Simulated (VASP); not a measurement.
OSZICAR of a VASP run on SiGe (relaxed from the wurtzite structure, space group P6_3mc):

File OSZICAR:
```
       N       E                     dE             d eps       ncg     rms          rms(c)
DAV:   1     0.264611321974E+03    0.26461E+03   -0.17932E+04  1168   0.372E+03
DAV:   2     0.196263990191E+02   -0.24498E+03   -0.23940E+03  1056   0.684E+02
DAV:   3    -0.197022669310E+02   -0.39329E+02   -0.38540E+02  1320   0.169E+02
DAV:   4    -0.210839539159E+02   -0.13817E+01   -0.13762E+01  1232   0.368E+01
DAV:   5    -0.211169224984E+02   -0.32969E-01   -0.32961E-01  1296   0.616E+00    0.732E+00
DAV:   6    -0.207148324990E+02    0.40209E+00   -0.19440E-01  1194   0.299E+00    0.431E+00
DAV:   7    -0.205292780485E+02    0.18555E+00   -0.34394E-01  1170   0.370E+00    0.311E-01
DAV:   8    -0.205312654986E+02   -0.19875E-02   -0.26915E-02  1264   0.167E+00    0.127E-01
DAV:   9    -0.205314170877E+02   -0.15159E-03   -0.67682E-04  1334   0.239E-01    0.995E-02
DAV:  10    -0.205314968429E+02   -0.79755E-04   -0.14422E-04  1314   0.118E-01    0.452E-02
DAV:  11    -0.205315102486E+02   -0.13406E-04   -0.35860E-05  1182   0.436E-02    0.104E-02
DAV:  12    -0.205315106985E+02   -0.44990E-06   -0.31645E-06  1100   0.110E-02
   1 F= -.11593352E+02 E0= -.11593102E+02  d E =-.115934E+02
```

Q: Which electronic solver shows in the log?

A: It is blocked Davidson (ALGO = Normal, or the opening steps of other solvers). The INCAR had ALGO = Normal.

Q: Can the final energy be trusted as converged?

A: Self-consistency was reached. It stopped with EDIFF = 1E-6, NELM = 100, NSW = 40 and EDIFFG = -0.02 after 1 ionic step (PBEsol GGA, plane waves, VASP's PBE PAW potentials (set 64)).

The structure was generated: SiGe was put into the wurtzite type (P6_3mc), which need not be its known phase. It was relaxed first under an external pressure of 20 GPa, and this run keeps that pressure (PSTRESS = 200, in kbar). F and E0 in the last line therefore include the PV term: F is the enthalpy, -11.593 eV per cell, while the energy itself is the -20.532 eV of the last DAV line.
